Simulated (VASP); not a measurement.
# Tl2Te (antifluorite type (invented)) (Fm-3m) in VASP: a series of runs

The runs below take Tl2Te (antifluorite type (invented)) through single point, relaxation of cell and atoms, with PBE, RPBE.

Program: VASP 6.6.1. These are calculated values, not measurements. Logs are shortened: lines on timing, memory, paths and dates and some standing lists are left out, and cuts for length are marked.

**1. The cell of the first run**

It takes space group Fm-3m (No. 225, cubic). The conventional cell has a = 7.941 Å, b = 7.941 Å, c = 7.941 Å, α = 90.00°, β = 90.00°, γ = 90.00°. Within 4.5 Å of Te (site symmetry m-3m) lie 8 Tl at 3.44 Å. Tl (site symmetry -43m) has 4 Te at 3.44 Å and 6 Tl at 3.97 Å within 4.5 Å.

**2. Single point, PBE**

INCAR reads:

```
SYSTEM = Tl2Te
PREC = Accurate
ENCUT = 520
EDIFF = 1E-6
ISMEAR = 0
SIGMA = 0.02
LREAL = .FALSE.
LASPH = .TRUE.
NELM = 60
ALGO = Normal
ISIF = 2
LWAVE = .FALSE.
LCHARG = .FALSE.
GGA = PE
NBANDS = 23
```

KPOINTS reads:

```
regular mesh
0
G
  8 8 8
  0 0 0
```

POSCAR reads:

```
Tl2Te
1.0
    0.0000000000      3.9705654459      3.9705654459
    3.9705654459      0.0000000000      3.9705654459
    3.9705654459      3.9705654459      0.0000000000
Te Tl
1 2
Direct
    0.0000000000      0.0000000000      0.0000000000
    0.2500000000      0.2500000000      0.2500000000
    0.7500000000      0.7500000000      0.7500000000
```

Potentials or basis: VASP PAW PBE potentials, release 64 (Te, Tl_d).

Started as:

```console
> cat potpaw_PBE.64/Te/POTCAR potpaw_PBE.64/Tl_d/POTCAR > POTCAR
> mpirun -np 1 vasp_std > vasp.out
```

OUTCAR:

```text
SYSTEM = Tl2Te
   PREC = Accurate
   ENCUT = 520
   EDIFF = 1E-6
   ISMEAR = 0
   LREAL = .FALSE.
   LASPH = .TRUE.
   NELM = 60
   ISIF = 2
   GGA = PE

 ion  position               nearest neighbor table
   1  0.000  0.000  0.000-   3 3.44   3 3.44   3 3.44   2 3.44   3 3.44   2 3.44   2 3.44   2 3.44

   2  0.250  0.250  0.250-   1 3.44   1 3.44   1 3.44   1 3.44   3 3.97   3 3.97   3 3.97   3 3.97
                             3 3.97   3 3.97
   3  0.750  0.750  0.750-   1 3.44   1 3.44   1 3.44   1 3.44   2 3.97   2 3.97   2 3.97   2 3.97
                             2 3.97   2 3.97

  LATTYP: Found a face centered cubic cell.
 ALAT       =     7.9411308918

  Lattice vectors:

 A1 = (   0.0000000000,   3.9705654459,   3.9705654459)
 A2 = (   3.9705654459,   0.0000000000,   3.9705654459)
 A3 = (   3.9705654459,   3.9705654459,   0.0000000000)

Analysis of symmetry for initial positions (statically):
[... 6 lines left out ...]

 Subroutine GETGRP returns: Found 48 space group operations
 (whereof 48 operations were pure point group operations)
 out of a pool of 48 trial point group operations.

The static configuration has the point symmetry O_h .

Analysis of symmetry for dynamics (positions and initial velocities):
[... 6 lines left out ...]

 Subroutine GETGRP returns: Found 48 space group operations
 (whereof 48 operations were pure point group operations)
 out of a pool of 48 trial point group operations.

The dynamic configuration has the point symmetry O_h .

 Subroutine INISYM returns: Found 48 space group operations
 (whereof 48 operations are pure point group operations),
 and found     1 'primitive' translations

----------------------------------------------------------------------------------------

                                     Primitive cell

  volume of cell :     125.1950

  direct lattice vectors                    reciprocal lattice vectors
     0.000000000  3.970565446  3.970565446    -0.125926649  0.125926649  0.125926649
     3.970565446  0.000000000  3.970565446     0.125926649 -0.125926649  0.125926649
     3.970565446  3.970565446  0.000000000     0.125926649  0.125926649 -0.125926649

  length of vectors
     5.615227504  5.615227504  5.615227504     0.218111354  0.218111354  0.218111354

  position of ions in fractional coordinates (direct lattice)
     0.000000000  0.000000000  0.000000000
     0.250000000  0.250000000  0.250000000
     0.750000000  0.750000000  0.750000000

  ion indices of the primitive-cell ions
   primitive index   ion index
                 1           1
                 2           2
                 3           3

----------------------------------------------------------------------------------------

 KPOINTS: regular mesh

Automatic generation of k-mesh.
 Grid dimensions read from file:
 generate k-points for:    8    8    8

 Generating k-lattice:

  Cartesian coordinates                     Fractional coordinates (reciprocal lattice)
    -0.015740831  0.015740831  0.015740831     0.125000000  0.000000000  0.000000000
     0.015740831 -0.015740831  0.015740831     0.000000000  0.125000000  0.000000000
     0.015740831  0.015740831 -0.015740831     0.000000000  0.000000000  0.125000000

  Length of vectors
     0.027263919  0.027263919  0.027263919

  Shift w.r.t. Gamma in fractional coordinates (k-lattice)
     0.000000000  0.000000000  0.000000000

 Subroutine IBZKPT returns following result:
 ===========================================

 Found     29 irreducible k-points:

 Following reciprocal coordinates:
            Coordinates               Weight
  0.000000  0.000000  0.000000      1.000000
  0.125000  0.000000  0.000000      8.000000
  0.250000  0.000000  0.000000      8.000000
  0.375000  0.000000  0.000000      8.000000
  0.500000  0.000000  0.000000      4.000000
  0.125000  0.125000  0.000000      6.000000
[... 16 lines left out ...]
  0.500000  0.250000  0.125000     48.000000
 -0.375000  0.250000  0.125000     24.000000
 [... further k-points ...]
   k-points           NKPTS =     29   k-points in BZ     NKDIM =     29   number of bands    NBANDS=     23
   number of dos      NEDOS =    301   number of ions     NIONS =      3
   total plane-waves  NPLWV =  74088
   dimension x,y,z NGX =    42 NGY =   42 NGZ =   42
   dimension x,y,z NGXF=    84 NGYF=   84 NGZF=   84
   ions per type =               1   2
   NGX,Y,Z   is equivalent  to a cutoff of  12.43, 12.43, 12.43 a.u.
   NGXF,Y,Z  is equivalent  to a cutoff of  24.87, 24.87, 24.87 a.u.
 SYSTEM =  Tl2Te
   PREC   = accura    normal or accurate (medium, high low for compatibility)
   ISTART =      0    job   : 0-new  1-cont  2-samecut
   ICHARG =      2    charge: 1-file 2-atom 10-const
   ISPIN  =      1    spin polarized calculation?
   LNONCOLLINEAR =      F non collinear calculations
   LSORBIT =      F    spin-orbit coupling
   LASPH  =      T    aspherical Exc in radial PAW
   ENCUT  =  520.0 eV  38.22 Ry    6.18 a.u.  10.44 10.44 10.44*2*pi/ulx,y,z
   NELM   =     60;   NELMIN=  2; NELMDL= -5     # of ELM steps
   EDIFF  = 0.1E-05   stopping-criterion for ELM
   LREAL  =      F    real-space projection
   EDIFFG = 0.1E-04   stopping-criterion for IOM
   NSW    =      0    number of steps for IOM
   IBRION =     -1    ionic relax: 0-MD 1-quasi-New 2-CG
   NFREE  =      0    steps in history (QN), initial steepest desc. (CG)
   ISIF   =      2    stress and relaxation
   ISYM   =      2    0-nonsym 1-usesym 2-fastsym
   POTIM  = 0.5000    time-step for ionic-motion
   TEBEG  =    0.0;   TEEND  =   0.0 temperature during run
   PSTRESS=    0.0 pullay stress
   NELECT =      32.0000    total number of electrons
   NUPDOWN=      -1.0000    fix difference up-down
   EMIN   =  10.00;   EMAX   =-10.00  energy-range for DOS
   EFERMI =   0.00;   METHOD = LEGACY
   ISMEAR =     0;   SIGMA  =   0.02  broadening in eV -4-tet -1-fermi 0-gaus
   EFERMI_NEDOS =   21; number of points for ismear=-14 and -15
   IALGO  =     38    algorithm
   IMIX   =      4    mixing-type and parameters
     AMIX     =   0.40;   BMIX     =  1.00
     AMIX_MAG =   1.60;   BMIX_MAG =  1.00
  volume/ion in A,a.u.               =      41.73       281.62
  Fermi-wavevector in a.u.,A,eV,Ry     =   1.038953  1.963336 14.686439  1.079423
  Thomas-Fermi vector in A             =   2.173461
   LORBIT       =      0    0 simple, 1 ext, 2 COOP (PROOUT), +10 PAW based schemes
   GGA     = PE    functional components
   LHFCALC =     F    Hartree Fock is set to
   AEXX    =    0.0000 exact exchange contribution
   IVDW    =     0    specifies the selected vdW correction
   LEPSILON=     F    determine dielectric tensor
   LRPA    =     F    only Hartree local field effects (RPA)
 non-spin polarized calculation
 Gauss-broadening in eV      SIGMA  =   0.02
  energy-cutoff  :      520.00
  volume of cell :      125.20
 maximum number of plane-waves:      3386
 NGX is ok and might be reduce to    42
   NGX = 21   NGY = 21   NGZ = 21

 number of electron      32.0000008 magnetization

 Free energy of the ion-electron system (eV)
  ---------------------------------------------------
  ext. energy  EPLUGINS =         0.00000000
  ---------------------------------------------------
  free energy    TOTEN  =        -8.37191292 eV

  energy without entropy =       -8.37191292  energy(sigma->0) =       -8.37191292

 E-fermi :   3.7159     XC(G=0):  -8.0799

 val. band max:        3.6147693517   @ k =  -0.3750   0.5000   0.1250
 cond. band min:       3.8779034828   @ k =  -0.3750   0.5000   0.1250
 fundamental gap:      0.2631341311
 Fermi energy:         3.7159114820

 k-point     1 :       0.0000    0.0000    0.0000
  band No.  band energies     occupation
      1      -7.8315      2.00000
      2      -7.8315      2.00000
      3      -7.7881      2.00000
      4      -7.7881      2.00000
      5      -7.7881      2.00000
      6      -7.6582      2.00000
[... 15 lines left out ...]
     22       7.9277      0.00000
     23       9.5908      0.00000

 k-point     2 :       0.1250    0.0000    0.0000
  band No.  band energies     occupation
      1      -7.8246      2.00000
      2      -7.8229      2.00000
      3      -7.8229      2.00000
      4      -7.7822      2.00000
      5      -7.7822      2.00000
      6      -7.6639      2.00000
[... 15 lines left out ...]
     22       7.6286      0.00000
     23      10.1493      0.00000

 k-point     3 :       0.2500    0.0000    0.0000
  band No.  band energies     occupation
      1      -7.8791      2.00000
      2      -7.7984      2.00000
      3      -7.7984      2.00000
      4      -7.7658      2.00000
      5      -7.7658      2.00000
      6      -7.6808      2.00000
[... 15 lines left out ...]
     22       7.3656      0.00000
     23      10.9640      0.00000

 k-point     4 :       0.3750    0.0000    0.0000
  band No.  band energies     occupation
      1      -7.9125      2.00000
      2      -7.7614      2.00000
      3      -7.7614      2.00000
      4      -7.7426      2.00000
      5      -7.7426      2.00000
      6      -7.6995      2.00000
[... 15 lines left out ...]
     22       7.5467      0.00000
     23      10.6846      0.00000

 k-point     5 :       0.5000    0.0000    0.0000
  band No.  band energies     occupation
      1      -7.9228      2.00000
      2      -7.7315      2.00000
      3      -7.7315      2.00000
      4      -7.7129      2.00000
      5      -7.7129      2.00000
      6      -7.7082      2.00000
[... 434 lines left out ...]
 k-point    22 :       0.3750    0.2500    0.1250
  band No.  band energies     occupation
      1      -7.9240      2.00000
      2      -7.8122      2.00000
      3      -7.7583      2.00000
      4      -7.7488      2.00000
      5      -7.7382      2.00000
      6      -7.6995      2.00000
[... 15 lines left out ...]
     22       8.9568      0.00000
     23      10.2409      0.00000

 k-point    23 :       0.5000    0.2500    0.1250
  band No.  band energies     occupation
      1      -7.9462      2.00000
      2      -7.7914      2.00000
      3      -7.7435      2.00000
      4      -7.7201      2.00000
      5      -7.7179      2.00000
      6      -7.7155      2.00000
[... 15 lines left out ...]
     22       8.9500      0.00000
     23      10.0768      0.00000

 k-point    24 :      -0.3750    0.2500    0.1250
  band No.  band energies     occupation
      1      -7.9530      2.00000
      2      -7.7596      2.00000
      3      -7.7594      2.00000
      4      -7.7387      2.00000
      5      -7.7173      2.00000
      6      -7.7144      2.00000
[... 15 lines left out ...]
     22       8.6196      0.00000
     23      10.5613      0.00000

 [... further k-points ...]
[... 5 lines left out ...]
  --------------------------------------------------------------------------------------
  -------------------------------------------------------------------------------------
  Total       -0.0240961     -0.0240961     -0.0240961      0.0000000     -0.0000000     -0.0000000
  in kB       -0.3083686     -0.3083686     -0.3083686      0.0000000     -0.0000000     -0.0000000
  external PRESSURE =      -0.3083686 kB  Pullay stress =       0.0000000 kB

 VOLUME and BASIS-vectors are now :
 -----------------------------------------------------------------------------
  energy-cutoff  :      520.00
  volume of cell :      125.20
      direct lattice vectors                 reciprocal lattice vectors
     0.000000000  3.970565446  3.970565446    -0.125926649  0.125926649  0.125926649
     3.970565446  0.000000000  3.970565446     0.125926649 -0.125926649  0.125926649
     3.970565446  3.970565446  0.000000000     0.125926649  0.125926649 -0.125926649

 POSITION                                       TOTAL-FORCE (eV/Angst)
 -----------------------------------------------------------------------------------
      0.00000      0.00000      0.00000        -0.000000     -0.000000     -0.000000
      1.98528      1.98528      1.98528         0.000000      0.000000      0.000000
      5.95585      5.95585      5.95585        -0.000000     -0.000000     -0.000000
 -----------------------------------------------------------------------------------
    total drift:                               -0.000000     -0.000000     -0.000000

  FREE ENERGIE OF THE ION-ELECTRON SYSTEM (eV)
  ---------------------------------------------------
  free  energy   TOTEN  =        -8.3719129211 eV

  energy  without entropy=       -8.3719129211  energy(sigma->0) =       -8.37191292
```

Run time: 78 s. Hardware: 1 thread of Intel Xeon Platinum 8259CL at 2.50GHz (Skylake/Cascade Lake), shared host; peak memory 0.28 GiB.

Results:

- Free energy: -8.3719 eV
- Pressure: 0.0 GPa
- Band gap on the k mesh: 0.26 eV, direct

Caveat: spin-orbit coupling is left out, which moves the levels of the heavy elements.

[end of part 1 of 2]
